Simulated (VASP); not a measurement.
Input for VASP

File KPOINTS:
```
Automatic mesh
0
Gamma
6 6 6
0 0 0
```

**POSCAR**
```
Si
1
    0.0000000000     2.7155305559     2.7154918834
    2.7155315696     0.0000000000     2.7154479890
    2.7155290813     2.7155507702     0.0000000000
Si
2
Direct
  0.0000000000   0.0000000000   0.0000000000
  0.2500000000   0.2500000000   0.2500000000
```

INCAR:
```
SYSTEM = Si
PREC = Accurate
ENCUT = 400
EDIFF = 1E-6
NELM = 100
ALGO = Normal
LREAL = .FALSE.
LASPH = .TRUE.
ISMEAR = 0
SIGMA = 0.05
GGA = PE
LWAVE = .FALSE.
LCHARG = .FALSE.
ISIF = 2
```

POTCAR, in this order: Si (PBE.64 set). Program: vasp_std.

### Question
One choice in this input is risky. Which, and does it do harm here?

### Answer
The risk: the lattice vectors carry noise near SYMPREC. Here it hardly changes the results, but it breaks the symmetry and adds work: the run (PBE GGA, plane waves, VASP's PBE PAW potentials (set 64)) converges to nearly the same energy and pressure as with the exact fcc lattice vectors, but VASP finds only 16 symmetry operations instead of 48 and so needs 30 irreducible k-points instead of 16.
**OSZICAR**
```
       N       E                     dE             d eps       ncg     rms          rms(c)
DAV:   1     0.437474174426E+01    0.43747E+01   -0.28116E+03   480   0.623E+02
DAV:   2    -0.108351417583E+02   -0.15210E+02   -0.14667E+02   768   0.758E+01
DAV:   3    -0.110039936873E+02   -0.16885E+00   -0.16885E+00   592   0.100E+01
DAV:   4    -0.110047745579E+02   -0.78087E-03   -0.78087E-03   784   0.773E-01
DAV:   5    -0.110047749283E+02   -0.37043E-06   -0.37042E-06   624   0.167E-02    0.489E+00
DAV:   6    -0.108774274888E+02    0.12735E+00   -0.83633E-02   584   0.152E+00    0.300E+00
DAV:   7    -0.108193942777E+02    0.58033E-01   -0.15910E-01   608   0.222E+00    0.194E-01
DAV:   8    -0.108205382298E+02   -0.11440E-02   -0.40911E-03   544   0.485E-01    0.743E-02
DAV:   9    -0.108207376078E+02   -0.19938E-03   -0.19055E-04   664   0.108E-01    0.578E-02
DAV:  10    -0.108207667527E+02   -0.29145E-04   -0.37268E-05   552   0.452E-02    0.111E-02
DAV:  11    -0.108207663523E+02    0.40033E-06   -0.49937E-07   688   0.524E-03
   1 F= -.10820766E+02 E0= -.10820766E+02  d E =-.320753E-11
```

The compound is Si in the diamond structure. The cell was not relaxed at this level.
